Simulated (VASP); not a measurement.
All values below come from r2SCAN meta-GGA, VASP's PBE PAW potentials (set 64) (plane waves; VASP 6.6.1).

A VASP calculation is set up with these files.

**POSCAR**
```
AlSb
3.0914160
  0.0000000000   0.9999998747   0.9999998747
  0.9999998747   0.0000000000   0.9999998747
  0.9999998747   0.9999998747   0.0000000000
Al Sb
1 1
Cart
  0.0000000000   0.0000000000   0.0000000000
  0.4999999374   0.5485213917   0.4999999374
```

File KPOINTS:
```
Regular mesh
0
Gamma
  8 8 8
0 0 0
```

**INCAR**
```
SYSTEM = AlSb
PREC = Accurate
ENCUT = 480
EDIFF = 1E-7
NELM = 100
ALGO = Normal
LREAL = .FALSE.
LASPH = .TRUE.
ISMEAR = 0
SIGMA = 0.05
METAGGA = R2SCAN
LMIXTAU = .TRUE.
LMAXMIX = 4
LWAVE = .FALSE.
LCHARG = .FALSE.
ISIF = 2
```

POTCAR, in this order: Al Sb (PBE.64 set). Program: vasp_std.

Q: What will the output report for the number of irreducible k-points (NKPTS), number of bands (NBANDS), largest plane-wave count, number of space-group operations, FFT grid (NGX, NGY, NGZ)?

A: 
```
Property                                       Value
--------------------------------------  ------------
number of irreducible k-points (NKPTS)            95
number of bands (NBANDS)                           8
largest plane-wave count                        1424
number of space-group operations                   4
FFT grid (NGX, NGY, NGZ)                32 × 32 × 32
```

The compound is AlSb in the zinc blende structure. This cell was strained or had an atom moved on purpose.
